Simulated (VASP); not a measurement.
# HfGe (P-6m2) in VASP: reference runs

Aim: a first look at HfGe with PBE, on the cell as given.

Everything below comes from runs of VASP 6.6.1. Logs are shortened: lines on timing, memory, paths and dates and some standing lists are left out, and cuts for length are marked.

### 1 The structure

Symmetry: P-6m2, No. 187, hexagonal system. The conventional cell has a = 3.934 Å, b = 3.934 Å, c = 3.510 Å, α = 90.00°, β = 90.00°, γ = 120.00°. Around Hf (site symmetry -6m2) lie 3 Ge at 2.27 Å. Around Ge (site symmetry -6m2) lie 3 Hf at 2.27 Å.

The cell was built by a generator and needn't be a form met in nature.

### 2 Single point, PBE

INCAR

```
SYSTEM = HfGe
  PREC = Accurate
  ENCUT = 520
  EDIFF = 1E-7
  ISMEAR = -1
  SIGMA = 0.05
  LREAL = .False.
  LASPH = .True.
  NELM = 60
  ALGO = Normal
  ISIF = 2
  LWAVE = .False.
  LCHARG = .True.
  GGA = PE
  LELF = .True.
  LVHAR = .True.
  NBANDS = 19
```

KPOINTS

```
regular mesh
0
Gamma
  8 8 8
  0 0 0
```

POSCAR

```
HfGe
1.0
    3.9335093900      0.0000000000      0.0000000000
   -1.9667546900      3.4065190500      0.0000000000
    0.0000000000      0.0000000000      3.5096193900
Hf Ge
1 1
Direct
    0.0000000000      0.0000000000      0.5000000000
    0.3333333300      0.6666666700      0.5000000000
```

Potentials or basis: VASP PAW PBE potentials, release 64 (Hf_pv, Ge_d).

On the command line:

```console
cat potpaw_PBE.64/Hf_pv/POTCAR potpaw_PBE.64/Ge_d/POTCAR > POTCAR
mpirun -np 1 vasp_std > vasp.out
```

OUTCAR:

```text
SYSTEM = HfGe
   PREC = Accurate
   ENCUT = 520
   EDIFF = 1E-7
   ISMEAR = -1
   LREAL = .False.
   LASPH = .True.
   NELM = 60
   ISIF = 2
   GGA = PE

 ion  position               nearest neighbor table
   1  0.000  0.000  0.500-   2 2.27   2 2.27   2 2.27
   2  0.333  0.667  0.500-   1 2.27   1 2.27   1 2.27

  LATTYP: Found a hexagonal cell.
 ALAT       =     3.9335093900
 C/A-ratio  =     0.8922361795

  Lattice vectors:

 A1 = (   3.9335093900,   0.0000000000,   0.0000000000)
 A2 = (  -1.9667546900,   3.4065190500,   0.0000000000)
 A3 = (   0.0000000000,   0.0000000000,   3.5096193900)

Analysis of symmetry for initial positions (statically):
=====================================================================
 Subroutine PRICEL returns:
 Original cell was already a primitive cell.

 Routine SETGRP: Setting up the symmetry group for a
 hexagonal supercell.

 Subroutine GETGRP returns: Found 12 space group operations
 (whereof 12 operations were pure point group operations)
 out of a pool of 24 trial point group operations.

The static configuration has the point symmetry D_3h.

Analysis of symmetry for dynamics (positions and initial velocities):
=====================================================================
 Subroutine PRICEL returns:
 Original cell was already a primitive cell.

 Routine SETGRP: Setting up the symmetry group for a
 hexagonal supercell.

 Subroutine GETGRP returns: Found 12 space group operations
 (whereof 12 operations were pure point group operations)
 out of a pool of 24 trial point group operations.

The dynamic configuration has the point symmetry D_3h.

 Subroutine INISYM returns: Found 12 space group operations
 (whereof 12 operations are pure point group operations),
 and found     1 'primitive' translations

----------------------------------------------------------------------------------------

                                     Primitive cell

  volume of cell :      47.0274

  direct lattice vectors                    reciprocal lattice vectors
     3.933509390  0.000000000  0.000000000     0.254225909  0.146777397  0.000000000
    -1.966754690  3.406519050  0.000000000     0.000000000  0.293554795  0.000000000
     0.000000000  0.000000000  3.509619390     0.000000000  0.000000000  0.284931182

  length of vectors
     3.933509390  3.933509381  3.509619390     0.293554794  0.293554795  0.284931182

  position of ions in fractional coordinates (direct lattice)
     0.000000000  0.000000000  0.500000000
     0.333333330  0.666666670  0.500000000

  ion indices of the primitive-cell ions
   primitive index   ion index
                 1           1
                 2           2

----------------------------------------------------------------------------------------

 KPOINTS: regular mesh

Automatic generation of k-mesh.
 Grid dimensions read from file:
 generate k-points for:    8    8    8

 Generating k-lattice:

  Cartesian coordinates                     Fractional coordinates (reciprocal lattice)
     0.031778239  0.018347175  0.000000000     0.125000000 -0.000000000  0.000000000
     0.000000000  0.036694349  0.000000000     0.000000000  0.125000000  0.000000000
     0.000000000  0.000000000  0.035616398     0.000000000  0.000000000  0.125000000

  Length of vectors
     0.036694349  0.036694349  0.035616398

  Shift w.r.t. Gamma in fractional coordinates (k-lattice)
     0.000000000  0.000000000  0.000000000

 Subroutine IBZKPT returns following result:
 ===========================================

 Found     50 irreducible k-points:

 Following reciprocal coordinates:
            Coordinates               Weight
  0.000000  0.000000  0.000000      1.000000
  0.125000  0.000000  0.000000      6.000000
  0.250000  0.000000  0.000000      6.000000
  0.375000  0.000000  0.000000      6.000000
  0.500000  0.000000  0.000000      3.000000
  0.125000  0.125000  0.000000      6.000000
[... 16 lines left out ...]
  0.250000  0.000000  0.250000     12.000000
  0.375000  0.000000  0.250000     12.000000
 [... further k-points ...]
   k-points           NKPTS =     50   k-points in BZ     NKDIM =     50   number of bands    NBANDS=     19
   number of dos      NEDOS =    301   number of ions     NIONS =      2
   total plane-waves  NPLWV =  25200
   dimension x,y,z NGX =    30 NGY =   30 NGZ =   28
   dimension x,y,z NGXF=    60 NGYF=   60 NGZF=   56
   ions per type =               1   1
   NGX,Y,Z   is equivalent  to a cutoff of  12.68, 12.68, 13.26 a.u.
   NGXF,Y,Z  is equivalent  to a cutoff of  25.36, 25.36, 26.53 a.u.
 SYSTEM =  HfGe
   PREC   = accura    normal or accurate (medium, high low for compatibility)
   ISTART =      0    job   : 0-new  1-cont  2-samecut
   ICHARG =      2    charge: 1-file 2-atom 10-const
   ISPIN  =      1    spin polarized calculation?
   LNONCOLLINEAR =      F non collinear calculations
   LSORBIT =      F    spin-orbit coupling
   LASPH  =      T    aspherical Exc in radial PAW
   ENCUT  =  520.0 eV  38.22 Ry    6.18 a.u.   7.31  7.31  6.53*2*pi/ulx,y,z
   NELM   =     60;   NELMIN=  2; NELMDL= -5     # of ELM steps
   EDIFF  = 0.1E-06   stopping-criterion for ELM
   LREAL  =      F    real-space projection
   EDIFFG = 0.1E-05   stopping-criterion for IOM
   NSW    =      0    number of steps for IOM
   IBRION =     -1    ionic relax: 0-MD 1-quasi-New 2-CG
   NFREE  =      0    steps in history (QN), initial steepest desc. (CG)
   ISIF   =      2    stress and relaxation
   ISYM   =      2    0-nonsym 1-usesym 2-fastsym
   POTIM  = 0.5000    time-step for ionic-motion
   TEBEG  =    0.0;   TEEND  =   0.0 temperature during run
   PSTRESS=    0.0 pullay stress
   NELECT =      24.0000    total number of electrons
   NUPDOWN=      -1.0000    fix difference up-down
   EMIN   =  10.00;   EMAX   =-10.00  energy-range for DOS
   EFERMI =   0.00;   METHOD = LEGACY
   ISMEAR =    -1;   SIGMA  =   0.05  broadening in eV -4-tet -1-fermi 0-gaus
   EFERMI_NEDOS =   21; number of points for ismear=-14 and -15
   IALGO  =     38    algorithm
   IMIX   =      4    mixing-type and parameters
     AMIX     =   0.40;   BMIX     =  1.00
     AMIX_MAG =   1.60;   BMIX_MAG =  1.00
  volume/ion in A,a.u.               =      23.51       158.68
  Fermi-wavevector in a.u.,A,eV,Ry     =   1.308263  2.472258 23.287063  1.711551
  Thomas-Fermi vector in A             =   2.438941
   LORBIT       =      0    0 simple, 1 ext, 2 COOP (PROOUT), +10 PAW based schemes
   GGA     = PE    functional components
   LHFCALC =     F    Hartree Fock is set to
   AEXX    =    0.0000 exact exchange contribution
   IVDW    =     0    specifies the selected vdW correction
   LEPSILON=     F    determine dielectric tensor
   LRPA    =     F    only Hartree local field effects (RPA)
 non-spin polarized calculation
  energy-cutoff  :      520.00
  volume of cell :       47.03
 maximum number of plane-waves:      1291
 NGX is ok and might be reduce to    30
   NGX = 15   NGY = 15   NGZ = 13

 number of electron      23.9999994 magnetization

 Free energy of the ion-electron system (eV)
  ---------------------------------------------------
  ext. energy  EPLUGINS =         0.00000000
  ---------------------------------------------------
  free energy    TOTEN  =       -10.46135865 eV

  energy without entropy =      -10.44619024  energy(sigma->0) =      -10.45377445

 E-fermi :   3.9904     XC(G=0): -10.2225

 val. band max:        3.9890379264   @ k =   0.3750   0.1250   0.3750
 cond. band min:       4.0019174236   @ k =   0.5000   0.0000   0.1250
 fundamental gap:      0.0128794972
 Fermi energy:         3.9903770715

 k-point     1 :       0.0000    0.0000    0.0000
  band No.  band energies     occupation
      1     -26.7349      2.00000
      2     -26.7349      2.00000
      3     -26.5448      2.00000
      4     -19.8682      2.00000
      5     -19.8305      2.00000
      6     -19.8305      2.00000
[... 11 lines left out ...]
     18      11.7928      0.00000
     19      13.6393      0.00000

 k-point     2 :       0.1250    0.0000    0.0000
  band No.  band energies     occupation
      1     -26.7455      2.00000
      2     -26.7330      2.00000
      3     -26.5445      2.00000
      4     -19.8690      2.00000
      5     -19.8308      2.00000
      6     -19.8285      2.00000
[... 11 lines left out ...]
     18      11.1643      0.00000
     19      13.9901      0.00000

 k-point     3 :       0.2500    0.0000    0.0000
  band No.  band energies     occupation
      1     -26.7709      2.00000
      2     -26.7285      2.00000
      3     -26.5440      2.00000
      4     -19.8740      2.00000
      5     -19.8314      2.00000
      6     -19.8237      2.00000
[... 11 lines left out ...]
     18      11.3305      0.00000
     19      13.3371      0.00000

 k-point     4 :       0.3750    0.0000    0.0000
  band No.  band energies     occupation
      1     -26.7961      2.00000
      2     -26.7239      2.00000
      3     -26.5435      2.00000
      4     -19.8865      2.00000
      5     -19.8320      2.00000
      6     -19.8189      2.00000
[... 11 lines left out ...]
     18      12.2825      0.00000
     19      12.8964      0.00000

 k-point     5 :       0.5000    0.0000    0.0000
  band No.  band energies     occupation
      1     -26.8064      2.00000
      2     -26.7221      2.00000
      3     -26.5432      2.00000
      4     -19.8948      2.00000
      5     -19.8323      2.00000
      6     -19.8243      2.00000
[... 11 lines left out ...]
     18      11.9014      0.00000
     19      13.3014      0.00000
[... 334 lines left out ...]
      2     -26.7282      2.00000
      3     -26.6203      2.00000
      4     -19.8591      2.00000
      5     -19.8337      2.00000
      6     -19.8337      2.00000
[... 11 lines left out ...]
     18      13.2863      0.00000
     19      14.8504      0.00000

 k-point    22 :       0.1250    0.0000    0.2500
  band No.  band energies     occupation
      1     -26.7386      2.00000
      2     -26.7263      2.00000
      3     -26.6199      2.00000
      4     -19.8607      2.00000
      5     -19.8340      2.00000
      6     -19.8317      2.00000
[... 11 lines left out ...]
     18      12.4166      0.00000
     19      13.8600      0.00000

 k-point    23 :       0.2500    0.0000    0.2500
  band No.  band energies     occupation
      1     -26.7635      2.00000
      2     -26.7217      2.00000
      3     -26.6188      2.00000
      4     -19.8685      2.00000
      5     -19.8347      2.00000
      6     -19.8268      2.00000
[... 11 lines left out ...]
     18      11.4133      0.00000
     19      13.5487      0.00000

 k-point    24 :       0.3750    0.0000    0.2500
  band No.  band energies     occupation
      1     -26.7881      2.00000
      2     -26.7170      2.00000
      3     -26.6177      2.00000
      4     -19.8848      2.00000
      5     -19.8354      2.00000
      6     -19.8219      2.00000
[... 11 lines left out ...]
     18      12.1665      0.00000
     19      14.2535      0.00000

 [... further k-points ...]

------------------------ aborting loop because EDIFF is reached ----------------------------------------

  FORCE on cell =-STRESS in cart. coord.  units (eV):
  Direction    XX          YY          ZZ          XY          YZ          ZX
  --------------------------------------------------------------------------------------
  -------------------------------------------------------------------------------------
  Total       17.6037952     17.6037951     -2.6230731      0.0000000      0.0000000      0.0000000
  in kB      599.7439225    599.7439198    -89.3655100      0.0000009      0.0000000      0.0000000
  external PRESSURE =     370.0407774 kB  Pullay stress =       0.0000000 kB

 VOLUME and BASIS-vectors are now :
 -----------------------------------------------------------------------------
  energy-cutoff  :      520.00
  volume of cell :       47.03
      direct lattice vectors                 reciprocal lattice vectors
     3.933509390  0.000000000  0.000000000     0.254225909  0.146777397  0.000000000
    -1.966754690  3.406519050  0.000000000     0.000000000  0.293554795  0.000000000
     0.000000000  0.000000000  3.509619390     0.000000000  0.000000000  0.284931182

 POSITION                                       TOTAL-FORCE (eV/Angst)
 -----------------------------------------------------------------------------------
      0.00000      0.00000      1.75481        -0.000000     -0.000000      0.000000
     -0.00000      2.27101      1.75481         0.000000      0.000000      0.000000
 -----------------------------------------------------------------------------------
    total drift:                                0.000013     -0.000007     -0.000000

  FREE ENERGIE OF THE ION-ELECTRON SYSTEM (eV)
  ---------------------------------------------------
  free  energy   TOTEN  =       -10.4613586529 eV

  energy  without entropy=      -10.4461902403  energy(sigma->0) =      -10.45377445
```

Run time: 28 s. Hardware: 1 thread of Intel Xeon Platinum 8488C (Sapphire Rapids), shared host; peak memory 0.19 GiB.

Results:

| Item | Value |
| --- | --- |
| Free energy | -10.4614 eV |
| Pressure | 37.0 GPa |
| Band gap on the k mesh | none (metal or under the smearing width) |

Levels at points of the mesh, in eV from the Fermi level:
```
           k point  band 8  band 9  band 10  band 11  band 12  band 13  band 14  band 15  band 16  band 17
(0.00, 0.00, 0.00)  -23.73  -10.15    -2.54    -2.54    -1.34     2.51     3.12     3.12     5.07     7.80
(0.50, 0.00, 0.00)  -23.81   -8.36    -3.76    -0.82    -0.04     0.18     1.52     2.81     3.42     6.86
(0.00, 0.00, 0.50)  -23.73   -9.07    -3.22    -2.13    -2.13     1.41     1.41     4.94     6.77     7.38
(0.50, 0.00, 0.50)  -23.79   -7.39    -3.36    -2.39     0.54     0.77     1.27     2.03     4.37     5.28
```

Caveat: the pressure on the cell as given is tens of GPa. Spin-orbit coupling is left out, which matters for the levels of Hf.
